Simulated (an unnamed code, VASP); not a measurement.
# CdAu (CdAu in the L11 ordering) in two plane-wave programs, part 2 of 2

Aim: how closely do two programs agree when they are given the same cell, functional and k mesh? The cell is generated by rule, not measured, and may not be a known phase. The cell is taken from a series of runs on this material, whose earlier steps may have relaxed, scaled, displaced or heated it; both programs get it as it stands.

VASP 6.6.1 and the unnamed code.

So far: The starting structure; the unnamed code: zone-centre phonons, PBE; VASP: zone-centre phonons, PBE.

## Step 3: VASP: zone-centre phonons, PBE (continued)

Level of this step: PBE; plane waves and PAW (Au, Cd); invented cell (VASP).

Numbers of over 12 decimals in the logs are rounded to 6 here.

OUTCAR, selected parts (step 3):

```text
ion  position               nearest neighbor table
   1  0.000  0.000  0.000-   2 2.96   2 2.96   2 2.96   2 2.96   2 2.96   2 2.96
   2  0.500  0.500  0.500-   1 2.96   1 2.96   1 2.96   1 2.96   1 2.96   1 2.96

  LATTYP: Found a trigonal (rhomboedric) cell.
 ALAT       =     5.0511969382
 COS(alpha) =     0.8135701371

 Subroutine GETGRP returns: Found 12 space group operations
 (whereof 12 operations were pure point group operations)

The static configuration has the point symmetry D_3d.

 Found     32 irreducible k-points:

   k-points           NKPTS =     32   k-points in BZ     NKDIM =     32   number of bands    NBANDS=     17

   dimension x,y,z NGX =    40 NGY =   40 NGZ =   40
   dimension x,y,z NGXF=    80 NGYF=   80 NGZF=   80

   ENCUT  =  500.0 eV  36.75 Ry    6.06 a.u.   9.21  9.21  9.21*2*pi/ulx,y,z

   NELECT =      23.0000    total number of electrons

 k-points in reciprocal lattice and weights: Automatic mesh
   0.00000000  0.00000000  0.00000000       0.005
   0.16666667  0.00000000  0.00000000       0.028
   0.33333333 -0.00000000  0.00000000       0.028
   0.50000000  0.00000000  0.00000000       0.014
   0.16666667  0.16666667  0.00000000       0.028
   0.33333333  0.16666667  0.00000000       0.056
   0.50000000  0.16666667  0.00000000       0.056
  -0.33333333  0.16666667  0.00000000       0.056
  -0.16666667  0.16666667  0.00000000       0.028
[...]
-0.33333333  0.50000000  0.33333333       0.028
   0.50000000  0.50000000  0.50000000       0.005

 average (electrostatic) potential at core
       1 -68.0242       2 -36.5440

  Total        0.0899865      0.0899865      0.0899865      0.3361877      0.3361877      0.3361877
  in kB        3.7020990      3.7020990      3.7020990     13.8309610     13.8309610     13.8309610
  external PRESSURE =       3.7020990 kB  Pullay stress =       0.0000000 kB

  energy-cutoff  :      500.00
  volume of cell :       38.94
      direct lattice vectors                 reciprocal lattice vectors
     4.183057881  2.002076081  2.002076081     0.346386643 -0.112122456 -0.112122456
     2.002076081  4.183057881  2.002076081    -0.112122456  0.346386643 -0.112122456
     2.002076081  2.002076081  4.183057881    -0.112122456 -0.112122456  0.346386643

 POSITION                                       TOTAL-FORCE (eV/Angst)
 -----------------------------------------------------------------------------------
      0.00000      0.00000      0.00000         0.000000     -0.000000     -0.000000
      4.09361      4.09361      4.09361        -0.000000      0.000000      0.000000
 -----------------------------------------------------------------------------------
    total drift:                               -0.000000      0.000000     -0.000000

 Eigenvectors and eigenvalues of the dynamical matrix
 ----------------------------------------------------

   1 f  =    4.318827 THz    27.135993 2PiTHz  144.060578 cm-1    17.861227 meV
             X         Y         Z           dx          dy          dz
      0.000000  0.000000  0.000000     0.347775    0.347775    0.347775
      4.093605  4.093605  4.093605    -0.460853   -0.460853   -0.460853

   2 f  =    1.974946 THz    12.408954 2PiTHz   65.877118 cm-1     8.167718 meV
             X         Y         Z           dx          dy          dz
      0.000000  0.000000  0.000000     0.491629   -0.236422   -0.255207
      4.093605  4.093605  4.093605    -0.651647    0.313374    0.338273

   3 f  =    1.974946 THz    12.408954 2PiTHz   65.877118 cm-1     8.167718 meV
             X         Y         Z           dx          dy          dz
      0.000000  0.000000  0.000000    -0.010845    0.431186   -0.420340
      4.093605  4.093605  4.093605     0.014375   -0.571531    0.557155

   4 f/i=    0.001277 THz     0.008025 2PiTHz    0.042603 cm-1     0.005282 meV
             X         Y         Z           dx          dy          dz
      0.000000  0.000000  0.000000    -0.637650    0.435827    0.201824
      4.093605  4.093605  4.093605    -0.481069    0.328805    0.152264

   5 f/i=    0.001277 THz     0.008025 2PiTHz    0.042603 cm-1     0.005282 meV
             X         Y         Z           dx          dy          dz
      0.000000  0.000000  0.000000     0.135102    0.484671   -0.619772
      4.093605  4.093605  4.093605     0.101926    0.365655   -0.467581

   6 f/i=    0.002259 THz     0.014193 2PiTHz    0.075347 cm-1     0.009342 meV
             X         Y         Z           dx          dy          dz
      0.000000  0.000000  0.000000    -0.460853   -0.460853   -0.460853
      4.093605  4.093605  4.093605    -0.347775   -0.347775   -0.347775

 ELASTIC MODULI CONTR FROM IONIC RELAXATION (kBar)
 Direction    XX          YY          ZZ          XY          YZ          ZX
 --------------------------------------------------------------------------------
 XX           0.0000      0.0000      0.0000      0.0000      0.0000      0.0000
 YY           0.0000      0.0000      0.0000      0.0000      0.0000      0.0000
 ZZ           0.0000      0.0000      0.0000      0.0000      0.0000      0.0000
 XY           0.0000      0.0000      0.0000      0.0000      0.0000      0.0000
 YZ           0.0000      0.0000      0.0000      0.0000      0.0000      0.0000
 ZX           0.0000      0.0000      0.0000      0.0000      0.0000      0.0000
 --------------------------------------------------------------------------------
```

## Step 4: Comparison

Known differences besides the potentials themselves: VASP's run holds the zone centre alone; the data sets hold 39 valence electrons in the unnamed code (on its default PAW (the set named soft_2) files) and 23 in VASP; the cutoff is 420 eV in the unnamed code and 500 eV in VASP. Total energies have different zeros and are not compared.

The two programs side by side:

```
                  quantity  unnamed  VASP  difference
optical mode 1 to 2 (cm⁻¹)    65.0   65.9     -1.30 %
     optical mode 3 (cm⁻¹)   141.6  144.1     -1.73 %
```

Modes are paired by rising frequency, not by their patterns, so a pair may set unlike modes beside each other; they are those without the splitting of longitudinal modes.

## Step 5: Outcome

* r.m.s. difference of the optical zone-centre modes, each program's sorted by frequency (zone-centre phonons, PBE): 1.6 cm⁻¹
* difference in optical mode 3 (zone-centre phonons, PBE): -1.7 %

In words: The r.m.s. difference of the optical zone-centre modes, each program's sorted by frequency is 1.6 cm⁻¹ (zone-centre phonons, PBE). The data sets hold unlike numbers of valence electrons (39 in the unnamed code and 23 in VASP), so part of the differences may come from the potentials. Among the rows given in per cent, the largest difference of the zone-centre phonons, PBE pair is in optical mode 3, -1.7 %. How closely two codes agree says nothing of how well the functional describes the real material.

Measured cost of the runs behind these results (DFPT phonons, PBE, CdAu, 2 atoms, k-mesh 6×6×6), on shared hosts:

| program | cutoff | q-mesh | hardware | wall time |
| --- | --- | --- | --- | --- |
| VASP | 500 eV | – | 2 MPI ranks of Intel Xeon Platinum 8375C at 2.90GHz (Ice Lake) | not given |
| unnamed code | 420 eV | 2×2×2 | 4 threads of Intel Xeon Platinum 8488C (Sapphire Rapids) | 26 s |

[Lines on the potential files, build, host, timing and source positions are cut from VASP's logs without a mark.]

[Logs are printed without paths, hosts, clocks, repeated set-up lines and the standing remarks that a program may print on its own settings, such as how far it seeks lower states.]

[Hosts, paths, dates, database ids (printed as entryN), source tags and the programs' standing remarks are cut or masked in the printed files.]

[VASP runs that did not converge can be left out without a line of their own.]
